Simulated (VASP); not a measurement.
```yaml
crystal:
  lattice:
    - [0.00000, 2.09212, 2.09212]
    - [2.09212, 0.00000, 2.09212]
    - [2.09212, 2.09212, 0.00000]
  atoms:
    - { symbol: Ni, position: [0.00000, 0.00000, 0.00000] }
    - { symbol: O, position: [0.50000, 0.50000, 0.50000] }
```

Method: PBE GGA, VASP's PBE PAW potentials (set 64) (plane waves; VASP). Settings: 400 eV cut-off, 11×11×11 Γ-centred mesh, Fermi-Dirac smearing of 0.010 eV, potentials Ni O.

The run has a spin-polarised start. Other spin orders were not tried in this run.

Q: Give the spin-up energies of bands 2 to 10 at the high-symmetry points, in eV from the Fermi level.

A: 
| band | Γ | X | U | L | W |
|---|---|---|---|---|---|
| 2 | -3.14 | -6.83 | -6.47 | -8.14 | -6.08 |
| 3 | -3.14 | -4.23 | -6.24 | -5.86 | -6.08 |
| 4 | -2.94 | -4.23 | -5.30 | -5.86 | -5.95 |
| 5 | -2.94 | -3.50 | -2.60 | -1.96 | -2.40 |
| 6 | -2.94 | -2.81 | -1.86 | -1.96 | -1.89 |
| 7 | -2.64 | -2.27 | -1.77 | -1.42 | -1.89 |
| 8 | -2.64 | -1.65 | -1.54 | 0.29 | -1.65 |
| 9 | -2.64 | -1.65 | -1.17 | 0.29 | -1.25 |
| 10 | 1.53 | 6.12 | 7.76 | 5.61 | 8.46 |

Q: Give the spin-down energies of bands 2 to 10 at the high-symmetry points, in eV from the Fermi level.

A: 
| band | Γ | X | U | L | W |
|---|---|---|---|---|---|
| 2 | -2.42 | -6.48 | -6.09 | -7.76 | -5.67 |
| 3 | -2.42 | -3.76 | -5.73 | -4.72 | -5.67 |
| 4 | -2.42 | -3.76 | -4.32 | -4.72 | -5.08 |
| 5 | -1.81 | -2.78 | -1.61 | -0.93 | -1.06 |
| 6 | -1.81 | -0.74 | -0.87 | -0.93 | -1.06 |
| 7 | -1.81 | -0.74 | -0.65 | -0.55 | -0.74 |
| 8 | -0.55 | -0.13 | 0.53 | 2.25 | 0.27 |
| 9 | -0.55 | 0.40 | 1.04 | 2.25 | 1.02 |
| 10 | 1.88 | 6.58 | 8.22 | 5.79 | 9.01 |

With this ferromagnetic order it has no gap at this level: it comes out as a metal or semimetal. Real NiO is an antiferromagnetic insulator, so these bands aren't those of its ground state.

The structure comes from a computed database's NiO entry; how it stands against other phases isn't given here. The cell was not relaxed at this level.
